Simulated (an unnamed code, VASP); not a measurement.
One calculation of BiSb, two programs

The input INCAR:

```
SYSTEM = BiSb
ALGO = Normal
EDIFF = 1E-6
ENCUT = 500
GGA = PS
GGA_COMPAT = .False.
ISIF = 2
ISMEAR = 0
LASPH = .True.
LCHARG = .False.
LREAL = .False.
LWAVE = .False.
NBANDS = 17
NELM = 120
PREC = Accurate
SIGMA = 0.05
```

The input KPOINTS:

```
k-points
0
Gamma
  6 6 6
  0 0 0
```

POSCAR

```
BiSb
1.0
    0.0000000000      3.0600000000      3.0600000000
    3.0600000000      0.0000000000      3.0600000000
    3.0600000000      3.0600000000      0.0000000000
Sb Bi
1 1
Direct
    0.0000000000      0.0000000000      0.0000000000
    0.5000000000      0.5000000000      0.5000000000
```

Input for the unnamed code:

```yaml
crystal:
  lattice:
    - [0.0, 3.06, 3.06]
    - [3.06, 0.0, 3.06]
    - [3.06, 3.06, 0.0]
  atoms:
    - { symbol: Sb, position: [0.0, 0.0, 0.0] }
    - { symbol: Bi, position: [0.5, 0.5, 0.5] }
basis:
  ecutwfc: 420
kpoints:
  mp_grid: { grid: [6, 6, 6] }
hamiltonian:
  xc: pbesol
scf:
  occupations: { method: gaussian, width: 0.05 }
output:
  forces: true
  stress: true
  eigenvalues: true
```

Alike in both runs: task single point; functional PBEsol; k mesh 6 × 6 × 6; occupations gaussian, width 0.05 eV; no spin polarisation.

|  | VASP | unnamed code |
| --- | --- | --- |
| version | VASP 6.6.1 | unnamed code |
| potentials or method | VASP PAW PBE potentials, release 64 (Sb, Bi_d), cutoff 500 eV | scalar-relativistic, plane waves, PAW |
| valence electrons in the cell | 20 | 30 |

The unnamed code gave:

```
gap on the k mesh at the Fermi level (eV) : none
pressure (GPa)                            : 6.0
```

Q: Estimate VASP's values.

A: gap on the k mesh at the Fermi level (eV): none; pressure (GPa): 6.1.

VASP's potentials were made for PBE, not for PBEsol. A gap of «none» marks a metal or a gap that the smearing closes. VASP's potentials hold 20 valence electrons a cell and the unnamed code's 30, so a difference there can come from the potentials and not from the codes.

Neither program's run includes spin-orbit coupling.

How long it took:

- unnamed code: 1.8 s of wall time on 1 thread of an Intel Xeon Platinum 8375C (Ice Lake), started by `dft run input.yaml --threads 1 --pin off --max-ram 1228MiB --backend cpu --events-out ev --progress --plain --runs-dir out`.

Each time is that of a single run on a shared host, so it is rough. A run may also have computed things that aren't shown. The unnamed code was a development build. These times show the scale of the cost.
